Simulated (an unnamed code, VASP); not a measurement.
# Cross-check of GePt between VASP and the unnamed code, part 2 of 2

Wanted: the spread between two codes on one cell, functional and k mesh. The cell is generated by rule, not measured, and may not be a known phase. The cell is taken from a series of runs on this material, whose earlier steps may have relaxed, scaled, displaced or heated it; both programs get it as it stands.

VASP 6.6.1 and the unnamed code.

So far: Set-up; VASP: relaxation of cell and atoms, PBE, pair 1; the unnamed code: relaxation of cell and atoms, PBE, pair 1; Side by side.

## Step 5: unnamed code: relaxation of cell and atoms, PBE, pair 2

Level of this step: the unnamed code beside VASP: Kohn-Sham DFT, plane waves, PBE (unnamed code).

The relaxed volume is the usual yardstick between codes: in a stiff, nearly cubic crystal its relative difference is about their pressure difference at one cell divided by the bulk modulus. This pair takes another cell of the material, with 8 atoms against 4 for the pair before.

The cell is taken from a series of runs on this material, whose earlier steps may have relaxed, scaled, displaced or heated it; both programs get it as it stands.

The input, input.yaml:

```yaml
crystal:
  lattice:
    - [3.5576588854, 0.0, 0.0]
    - [0.0, 6.5578346789, 0.0]
    - [0.0, 0.0, 6.4879041075]
  atoms:
    - { symbol: Pt, position: [0.5, 0.7259028399, 0.9275351709] }
    - { symbol: Pt, position: [0.0, 0.3169520496, 0.0539237059] }
    - { symbol: Pt, position: [0.0, 0.6830479504, 0.5539237059] }
    - { symbol: Pt, position: [0.5, 0.2740971601, 0.4275351709] }
    - { symbol: Ge, position: [0.5, 0.9320373132, 0.5825005233] }
    - { symbol: Ge, position: [0.0, 0.3320147388, 0.6860405999] }
    - { symbol: Ge, position: [0.0, 0.6679852612, 0.1860405999] }
    - { symbol: Ge, position: [0.5, 0.0679626868, 0.0825005233] }
kpoints:
  mp_grid: { grid: [10, 6, 6] }
hamiltonian:
  xc: pbe
scf:
  occupations: { method: methfessel_paxton, width: 0.2 }
output:
  forces: true
  stress: true
  eigenvalues: true
relax:
  adjacent_minimum: "off"
  f_tol: 0.001
  max_steps: 60
  cell: { stress_tol: 0.01 }
```

On the command line:

```
$ dft run input.yaml --threads 4 --pin off --max-ram 7168MiB --backend cpu --events-out ev --progress --plain --runs-dir out
```

Numbers of over 12 decimals in the logs are rounded to 6 here.

The log of the run:

```text
[...]
Crystal: 8 atoms, lattice volume = 151.366 Å³
Basis set: ecut = 420 eV, 2943 PW (Γ), exchange–correlation on 48×90×90 points (8 copies of the dense FFT grid, shifted against one another)
Bands: 77, of which v1, the nominal top of the filled ones, is band 64 counted from 1 (63 counted from 0)
Symmetry: 4 space group operations
[...]
k-points: 96 of 360 (time reversal used)
[...]
- [0, 6.558542, 0]
    - [0, 0, 6.488811]
  atoms:
    - { symbol: Pt, position: [0.5, 0.725962, 0.927534] }
    - { symbol: Pt, position: [0, 0.316993, 0.053899] }
    - { symbol: Pt, position: [0, 0.683007, 0.553899] }
    - { symbol: Pt, position: [0.5, 0.274038, 0.427534] }
    - { symbol: Ge, position: [0.5, 0.932027, 0.582508] }
    - { symbol: Ge, position: [0, 0.332022, 0.686059] }
    - { symbol: Ge, position: [0, 0.667978, 0.186059] }
    - { symbol: Ge, position: [0.5, 0.067973, 0.082508] }
[key lines of the parts left out:]
SCF converged after 7 iterations
Free energy (F): -67274.520407 eV
Fermi energy:    14.448311 eV
P = ⅓ Tr σ = -0.0004 GPa (-0.004 kbar)
```

Run time: 1.7 min. Hardware: 4 threads of Arm Neoverse V1, shared host; peak memory 1.1 GiB.

## Step 6: VASP: relaxation of cell and atoms, PBE, pair 2

The same cell, functional, mesh and smearing now go to VASP, with its own data sets.

The input, INCAR:

```
SYSTEM = GePt
PREC = Accurate
ENCUT = 500
EDIFF = 1E-07
NELM = 120
ISMEAR = 1
SIGMA = 0.2
LREAL = .FALSE.
ALGO = Normal
GGA = PE
NBANDS = 59
LASPH = .TRUE.
LORBIT = 11
LWAVE = .FALSE.
LCHARG = .FALSE.
ISIF = 3
IBRION = 2
NSW = 80
EDIFFG = -0.005
GGA_COMPAT = .FALSE.
NELMIN = 4
KPAR = 2
```

The input, POSCAR:

```
GePt
1.0
    3.5576590000      0.0000000000      0.0000000000
    0.0000000000      6.5578350000      0.0000000000
    0.0000000000      0.0000000000      6.4879040000
Pt Ge
4 4
Direct
    0.4999998595      0.7259028323      0.9275351485
    0.0000000000      0.3169520124      0.0539237325
    0.0000000000      0.6830479876      0.5539237325
    0.4999998595      0.2740971677      0.4275351485
    0.4999998595      0.9320373263      0.5825006042
    0.0000000000      0.3320147579      0.6860406689
    0.0000000000      0.6679852421      0.1860406689
    0.4999998595      0.0679626737      0.0825004501
```

The input, KPOINTS:

```
Automatic mesh
0
Gamma
10 6 6
0 0 0
```

The projector-augmented-wave data sets are Pt and Ge_d (PBE family, release 64).

On the command line:

```
$ mpirun -np 2 vasp_std
```

The log of the run:

```text
[banner, memory and clock lines left out]
running    2 mpi-ranks, on    1 nodes
[...]
LDA part: xc-table for (Slater+PW92), standard interpolation
 POSCAR, INCAR and KPOINTS ok, starting setup
[...]
entering main loop
       N       E                     dE             d eps       ncg     rms          rms(c)
DAV:   1     0.121012853369E+04    0.12101E+04   -0.40750E+04 15207   0.388E+03
DAV:   2     0.184315136596E+03   -0.10258E+04   -0.97882E+03 11328   0.107E+03
DAV:   3    -0.286883268738E+02   -0.21300E+03   -0.19881E+03 12139   0.236E+02
DAV:   4    -0.463669949837E+02   -0.17679E+02   -0.17104E+02 13341   0.783E+01
[...]
DAV:  13    -0.449630210747E+02   -0.35949E-05   -0.12125E-05 12767   0.255E-02    0.827E-03
DAV:  14    -0.449630214605E+02   -0.38577E-06   -0.25630E-06 12276   0.992E-03    0.193E-03
DAV:  15    -0.449630214036E+02    0.56914E-07   -0.23564E-07  9840   0.270E-03
   1 F= -.44963021E+02 E0= -.44964973E+02  d E =-.449630E+02
[... from here on, the cycles between the ionic steps are left out ...]
   2 F= -.44963032E+02 E0= -.44964977E+02  d E =-.104130E-04
   3 F= -.44963033E+02 E0= -.44964980E+02  d E =-.117446E-04
   4 F= -.44963041E+02 E0= -.44964984E+02  d E =-.805375E-05
 trial-energy change:   -0.000008  1 .order   -0.000008   -0.000015   -0.000002
 step:   1.1089(harm=  1.1089)  dis= 0.00043  next Energy=   -44.963042 (dE=-0.851E-05)
 reached required accuracy - stopping structural energy minimisation
```

Parts of OUTCAR (step 6):

```text
  Total       -0.0123096     -0.0263589     -0.0016524      0.0000000      0.0000000      0.0000000
  in kB       -0.1303231     -0.2790656     -0.0174941      0.0000000      0.0000000      0.0000000
  external PRESSURE =      -0.1422943 kB  Pullay stress =       0.0000000 kB

 POSITION                                       TOTAL-FORCE (eV/Angst)
 -----------------------------------------------------------------------------------
      1.77834      4.76058      6.01683         0.000000     -0.001924     -0.001039
      0.00000      2.07839      0.34990         0.000000      0.001605      0.002999
      0.00000      4.48035      3.59356         0.000000     -0.001605      0.002999
      1.77834      1.79815      2.77316         0.000000      0.001924     -0.001039
      1.77834      6.11346      3.77884         0.000000      0.004939     -0.000668
      0.00000      2.17723      4.45094         0.000000      0.003179     -0.001291
      0.00000      4.38151      1.20727         0.000000     -0.003179     -0.001291
      1.77834      0.44527      0.53517         0.000000     -0.004939     -0.000668
 -----------------------------------------------------------------------------------
    total drift:                                0.000763     -0.000059      0.000037

  FREE ENERGIE OF THE ION-ELECTRON SYSTEM (eV)
  ---------------------------------------------------
  free  energy   TOTEN  =       -44.9630412019 eV

  energy  without entropy=      -44.9688696915  energy(sigma->0) =      -44.96498403

[... 1 part as in an earlier step ...]

[... 3 further parts left out ...]
[key lines of the parts left out:]
E-fermi :   7.4688
```

The run keeps the 4 symmetry operations of its start, so it cannot find a distortion of lower symmetry.

## Step 7: Differences

What differs besides the data sets and the points named for the pairs above, as far as they apply: the data sets hold 128 valence electrons in the unnamed code (on its default PAW (the set named soft_2) files) and 96 in VASP. Total energies have different zeros and are not compared.

Compared:

```
                                         quantity  unnamed   VASP  difference
                                      volume (Å³)  151.36  151.33     +0.02 %
edge a after relaxation, in the typed setting (Å)   3.557   3.557     +0.00 %
edge b after relaxation, in the typed setting (Å)   6.559   6.559     +0.00 %
edge c after relaxation, in the typed setting (Å)   6.489   6.487     +0.02 %
```

## Step 8: Outcome

```json
{"difference in edge c after relaxation, in the typed setting (relaxation of cell and atoms, PBE, pair 1)": "0.034 %", "difference in edge c after relaxation, in the typed setting (relaxation of cell and atoms, PBE, pair 2)": "0.023 %"}
```

The difference in edge c after relaxation, in the typed setting is 0.034 % (relaxation of cell and atoms, PBE, pair 1), within the 1.2 % picked in this series as the mark of a large difference, as far as the stopping tolerances let one tell. The data sets hold unlike numbers of valence electrons (64 in the unnamed code and 48 in VASP and 128 in the unnamed code and 96 in VASP), so part of the differences may come from the potentials. 1 further pair of this series is not shown here. Such differences can come from data sets, numerical settings and the points named under the comparisons, not from the functional's error against experiment.

[Lines on the potential files, build, host, timing and source positions are cut from VASP's logs without a mark.]

[Logs are printed without paths, hosts, clocks, repeated set-up lines and the standing remarks that a program may print on its own settings, such as how far it seeks lower states.]

[Hosts, paths, dates, database ids (printed as entryN), source tags and the programs' standing remarks are cut or masked in the printed files.]

[VASP runs that did not converge can be left out without a line of their own.]
